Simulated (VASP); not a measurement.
Data:

```xyz
1
Lattice="0.0000 2.8200 2.7421 2.7970 0.0000 2.7421 2.7970 2.8200 0.0000" Properties=species:S:1:pos:R:3 pbc="T T T"
Ca     0.0000     0.0000     0.0000
```

The numbers are results of PBE GGA, VASP's PBE PAW potentials (set 64) (plane waves; VASP), not measurements. Numerical set-up: 400 eV cut-off, 10×10×10 Γ-centred mesh, Fermi-Dirac smearing of 0.20 eV, potentials Ca_sv.

Problem. Predict the energy per atom (σ→0).

Solution. 
```yaml
energy per atom (σ→0): -186.2 kJ/mol of atoms
```

The absolute energy has meaning only against runs of the same code, potentials and settings.

The compound is Ca in the fcc structure. The cell was not relaxed at this level, and the lattice is slightly strained from cubic to orthorhombic. The run is one of a series of settings (ISMEAR = -1, SIGMA = 0.2 against the base run), some of them coarse on purpose.
